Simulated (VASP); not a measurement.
Input:

```xyz
2
Lattice="1.2511 0.7223 3.3729 -1.2511 0.7223 3.3729 0.0000 -1.4447 3.3729" Properties=species:S:1:pos:R:3 pbc="T T T"
B      0.0000     0.0000    10.1155
N      0.0000     0.0000     3.3672
```

All values below come from G0W0 on PBE orbitals, VASP's PBE PAW potentials (set 64) (plane waves; VASP). Run with PREC = Normal, 500 eV cut-off, 6×6×6 Γ-centred mesh, Gaussian smearing of 0.010 eV, potentials B_GW N_GW_new.

The mesh is coarse and the basis finite, so the quasiparticle values are not converged.

NBANDS = 88, ENCUTGW = 170 eV, NOMEGA = 64. The PBE levels (eV) that the step starts from are:

```tsv
state	KS energy	filling
k1 (0.00, 0.00, 0.00), band 1	-14.81	2
k1 (0.00, 0.00, 0.00), band 2	-1.20	2
k1 (0.00, 0.00, 0.00), band 3	1.68	2
k1 (0.00, 0.00, 0.00), band 4	1.68	2
k1 (0.00, 0.00, 0.00), band 5	8.14	0
k1 (0.00, 0.00, 0.00), band 6	14.66	0
k1 (0.00, 0.00, 0.00), band 7	14.66	0
k1 (0.00, 0.00, 0.00), band 8	16.13	0
k16 (0.50, 0.17, 0.17), band 1	-12.72	2
k16 (0.50, 0.17, 0.17), band 2	-3.93	2
k16 (0.50, 0.17, 0.17), band 3	-0.56	2
k16 (0.50, 0.17, 0.17), band 4	0.27	2
k16 (0.50, 0.17, 0.17), band 5	10.37	0
k16 (0.50, 0.17, 0.17), band 6	13.17	0
k16 (0.50, 0.17, 0.17), band 7	15.60	0
k16 (0.50, 0.17, 0.17), band 8	19.70	0
k22 (-0.17, 0.33, 0.17), band 1	-11.71	2
k22 (-0.17, 0.33, 0.17), band 2	-5.05	2
k22 (-0.17, 0.33, 0.17), band 3	-2.31	2
k22 (-0.17, 0.33, 0.17), band 4	2.26	2
k22 (-0.17, 0.33, 0.17), band 5	8.38	0
k22 (-0.17, 0.33, 0.17), band 6	13.72	0
k22 (-0.17, 0.33, 0.17), band 7	16.12	0
k22 (-0.17, 0.33, 0.17), band 8	18.37	0
```

Problem. Give the quasiparticle energies and renormalisation factors Z.

Solution. 
```
state                            QP energy (eV)     Z
-------------------------------  --------------  ----
k1 (0.00, 0.00, 0.00), band 1            -16.75  0.73
k1 (0.00, 0.00, 0.00), band 2             -2.50  0.74
k1 (0.00, 0.00, 0.00), band 3              0.40  0.80
k1 (0.00, 0.00, 0.00), band 4              0.40  0.80
k1 (0.00, 0.00, 0.00), band 5              8.44  0.84
k1 (0.00, 0.00, 0.00), band 6             16.34  0.81
k1 (0.00, 0.00, 0.00), band 7             16.34  0.81
k1 (0.00, 0.00, 0.00), band 8             17.37  0.73
k16 (0.50, 0.17, 0.17), band 1           -14.61  0.75
k16 (0.50, 0.17, 0.17), band 2            -5.53  0.74
k16 (0.50, 0.17, 0.17), band 3            -1.97  0.78
k16 (0.50, 0.17, 0.17), band 4            -1.03  0.76
k16 (0.50, 0.17, 0.17), band 5            11.40  0.78
k16 (0.50, 0.17, 0.17), band 6            14.29  0.80
k16 (0.50, 0.17, 0.17), band 7            16.35  0.81
k16 (0.50, 0.17, 0.17), band 8            20.57  0.78
k22 (-0.17, 0.33, 0.17), band 1          -13.64  0.78
k22 (-0.17, 0.33, 0.17), band 2           -6.67  0.73
k22 (-0.17, 0.33, 0.17), band 3           -3.85  0.76
k22 (-0.17, 0.33, 0.17), band 4            1.16  0.78
k22 (-0.17, 0.33, 0.17), band 5            9.24  0.80
k22 (-0.17, 0.33, 0.17), band 6           14.40  0.80
k22 (-0.17, 0.33, 0.17), band 7           17.11  0.80
k22 (-0.17, 0.33, 0.17), band 8           19.09  0.83
```
On the mesh the gap opens from 4.28 to 6.02 eV.

The structure comes from a computed database's BN entry (R3m); how it stands against other phases isn't given here. The cell was not relaxed at this level. The k-mesh is coarse (spacing up to 0.49 per Å, 2π included), so the numbers may not be converged in it.
